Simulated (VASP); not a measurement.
Computed with PBE GGA, VASP's PBE PAW potentials (set 64) (plane waves; VASP).

Input for VASP

### POSCAR
```
Ba(CdSb)2
16.317740
  0.2960826683   0.0000000000   0.0000000000
 -0.1480413342   0.2564151041   0.0000000000
  0.0000000000   0.0000000000   0.5000000000
Ba Cd Sb
1 2 2
Cartesian
  0.0000000000   0.0000000000   0.0000000000
  0.1480414822   0.0854716159   0.3164200000
 -0.0000001480   0.1709434882   0.1835800000
  0.1480414822   0.0854716159   0.1326950000
 -0.0000001480   0.1709434882   0.3673050000
```

**INCAR**
```
! general
SYSTEM  = Ba(CdSb)2
PREC    = Accurate
ENCUT   = 400
LREAL   = .FALSE.
LASPH   = .TRUE.

! electronic loop
EDIFF   = 1E-6
NELM    = 100
ALGO    = Normal
LMAXMIX = 4

! smearing
ISMEAR  = -1
SIGMA   = 0.01

! functional
GGA     = PE

! ions
ISIF    = 2

! output
LWAVE   = .FALSE.
LCHARG  = .FALSE.
```

**KPOINTS**
```
Automatic mesh
0
Gamma
7 7 4
0 0 0
```

POTCAR, in this order: Ba_sv Cd Sb (PBE.64 set). Program: vasp_std.

The resulting files:

File OUTCAR:
```
 ion  position               nearest neighbor table
   1  0.000  0.000  0.000-   4 3.53   5 3.53   5 3.53   4 3.53   4 3.53   5 3.53   2 4.09   3 4.09
                             3 4.09   2 4.09   3 4.09   2 4.09
   2  0.667  0.333  0.633-   5 2.91   5 2.91   5 2.91   4 3.00   3 3.53   3 3.53   3 3.53   1 4.09
                             1 4.09   1 4.09
   3  0.333  0.667  0.367-   4 2.91   4 2.91   4 2.91   5 3.00   2 3.53   2 3.53   2 3.53   1 4.09
                             1 4.09   1 4.09
   4  0.667  0.333  0.265-   3 2.91   3 2.91   3 2.91   2 3.00   1 3.53   1 3.53   1 3.53
   5  0.333  0.667  0.735-   2 2.91   2 2.91   2 2.91   3 3.00   1 3.53   1 3.53   1 3.53
  LATTYP: Found a hexagonal cell.
 ALAT       =     4.8314000000
 C/A-ratio  =     1.6887175560
 Subroutine PRICEL returns:
 Original cell was already a primitive cell.
 Subroutine GETGRP returns: Found 12 space group operations
The static configuration has the point symmetry D_3d.
The dynamic configuration has the point symmetry D_3d.
 Subroutine INISYM returns: Found 12 space group operations
 Subroutine IBZKPT returns following result:
 Found     28 irreducible k-points:

 Following reciprocal coordinates:
            Coordinates               Weight
  0.000000  0.000000  0.000000      1.000000
  0.142857  0.000000  0.000000      6.000000
  0.285714  0.000000  0.000000      6.000000
  0.428571 -0.000000  0.000000      6.000000
  0.142857  0.142857  0.000000      6.000000
  0.285714  0.142857  0.000000     12.000000
  0.428571  0.142857  0.000000      6.000000
  0.285714  0.285714  0.000000      6.000000
  0.000000  0.000000  0.250000      2.000000
  0.142857  0.000000  0.250000      6.000000
  0.000000  0.142857  0.250000      6.000000
  0.285714  0.000000  0.250000      6.000000
  0.000000  0.285714  0.250000      6.000000
  0.428571 -0.000000  0.250000      6.000000
  0.000000  0.428571  0.250000      6.000000
  0.142857  0.142857  0.250000     12.000000
  0.285714  0.142857  0.250000     12.000000
 -0.142857  0.428571  0.250000     12.000000
  0.428571  0.142857  0.250000     12.000000
  0.285714  0.285714  0.250000     12.000000
  0.000000  0.000000  0.500000      1.000000
  0.142857  0.000000  0.500000      6.000000
  0.285714  0.000000  0.500000      6.000000
  0.428571 -0.000000  0.500000      6.000000
  0.142857  0.142857  0.500000      6.000000
  0.285714  0.142857  0.500000     12.000000
  0.428571  0.142857  0.500000      6.000000
  0.285714  0.285714  0.500000      6.000000
   k-points           NKPTS =     28   k-points in BZ     NKDIM =     28   number of bands    NBANDS=     26
   number of dos      NEDOS =    301   number of ions     NIONS =      5
   total plane-waves  NPLWV =  55296
   dimension x,y,z NGX =    32 NGY =   32 NGZ =   54
   dimension x,y,z NGXF=    64 NGYF=   64 NGZF=  108
   ions per type =               1   2   2
   PREC   = accura    normal or accurate (medium, high low for compatibility)
   ISTART =      0    job   : 0-new  1-cont  2-samecut
   ICHARG =      2    charge: 1-file 2-atom 10-const
   ISPIN  =      1    spin polarized calculation?
   LNONCOLLINEAR =      F non collinear calculations
   LSORBIT =      F    spin-orbit coupling
   INIWAV =      1    electr: 0-lowe 1-rand  2-diag
   ENCUT  =  400.0 eV  29.40 Ry    5.42 a.u.   7.88  7.88 13.31*2*pi/ulx,y,z
   NELM   =    100;   NELMIN=  2; NELMDL= -5     # of ELM steps
   EDIFF  = 0.1E-05   stopping-criterion for ELM
   LREAL  =      F    real-space projection
   NLSPLINE    = F    spline interpolate recip. space projectors
   LMAXMIX     =    4 max onsite mixed and CHGCAR
   VOSKOWN=      0    Vosko Wilk Nusair interpolation
   EDIFFG = 0.1E-04   stopping-criterion for IOM
   NSW    =      0    number of steps for IOM
   NBLOCK =      1;   KBLOCK =      1    inner block; outer block
   IBRION =     -1    ionic relax: 0-MD 1-quasi-New 2-CG
...
```

OSZICAR:
```
       N       E                     dE             d eps       ncg     rms          rms(c)
DAV:   1     0.270998679481E+03    0.27100E+03   -0.16688E+04  1456   0.120E+03
DAV:   2     0.403665933982E+01   -0.26696E+03   -0.26225E+03  1702   0.303E+02
DAV:   3    -0.149008242014E+02   -0.18937E+02   -0.18765E+02  1772   0.841E+01
DAV:   4    -0.153371233299E+02   -0.43630E+00   -0.43574E+00  2024   0.103E+01
DAV:   5    -0.153452609926E+02   -0.81377E-02   -0.81355E-02  1882   0.129E+00    0.676E+00
DAV:   6    -0.144336511358E+02    0.91161E+00   -0.31800E+00  1624   0.128E+01    0.547E+00
DAV:   7    -0.144000264812E+02    0.33625E-01   -0.65803E-01  1690   0.361E+00    0.292E+00
DAV:   8    -0.144056145275E+02   -0.55880E-02   -0.60925E-02  1654   0.235E+00    0.609E-01
DAV:   9    -0.144067601164E+02   -0.11456E-02   -0.10690E-02  1704   0.100E+00    0.140E-01
DAV:  10    -0.144070171627E+02   -0.25705E-03   -0.34551E-03  1716   0.377E-01    0.541E-02
DAV:  11    -0.144071048509E+02   -0.87688E-04   -0.31005E-04  1616   0.874E-02    0.244E-02
DAV:  12    -0.144071259171E+02   -0.21066E-04   -0.54068E-05  1650   0.327E-02    0.913E-03
DAV:  13    -0.144071305143E+02   -0.45972E-05   -0.15187E-05  1688   0.196E-02    0.364E-03
DAV:  14    -0.144071308442E+02   -0.32985E-06   -0.16768E-06  1148   0.671E-03
   1 F= -.14407131E+02 E0= -.14407035E+02  d E =-.192209E-03
```

### OUTCAR
```
------------------------ aborting loop because EDIFF is reached ----------------------------------------
  FORCE on cell =-STRESS in cart. coord.  units (eV):
  Direction    XX          YY          ZZ          XY          YZ          ZX
  --------------------------------------------------------------------------------------
  Total        0.6918332      0.6918332      0.3116898      0.0000000     -0.0000000      0.0000000
  in kB        6.7205588      6.7205584      3.0277954      0.0000000     -0.0000000      0.0000000
  external PRESSURE =       5.4896375 kB  Pullay stress =       0.0000000 kB
  volume of cell :      164.93
      direct lattice vectors                 reciprocal lattice vectors
     4.831400000  0.000000000  0.000000000     0.206979343  0.119499584  0.000000000
    -2.415700000  4.184115000  0.000000000     0.000000000  0.238999167  0.000000000
     0.000000000  0.000000000  8.158870000     0.000000000  0.000000000  0.122565993
 POSITION                                       TOTAL-FORCE (eV/Angst)
 -----------------------------------------------------------------------------------
      0.00000      0.00000      0.00000         0.000000      0.000000      0.000000
      2.41570      1.39470      5.16326         0.000000      0.000000      0.006548
     -0.00000      2.78941      2.99561        -0.000000      0.000000     -0.006548
      2.41570      1.39470      2.16528         0.000000      0.000000     -0.105813
     -0.00000      2.78941      5.99359        -0.000000     -0.000000      0.105813
 -----------------------------------------------------------------------------------
    total drift:                                0.000000      0.000000      0.000000
  FREE ENERGIE OF THE ION-ELECTRON SYSTEM (eV)
  ---------------------------------------------------
  free  energy   TOTEN  =       -14.4071308442 eV

  energy  without entropy=      -14.4069386350  energy(sigma->0) =      -14.40703474
```
(Selected blocks of OUTCAR.)

The structure comes from a computed database's BaCd2Sb2 entry (P-3m1); how it stands against other phases isn't given here. The cell was not relaxed at this level. The run is one of a series of settings (ISMEAR = -1, SIGMA = 0.01 against the base run), some of them coarse on purpose.
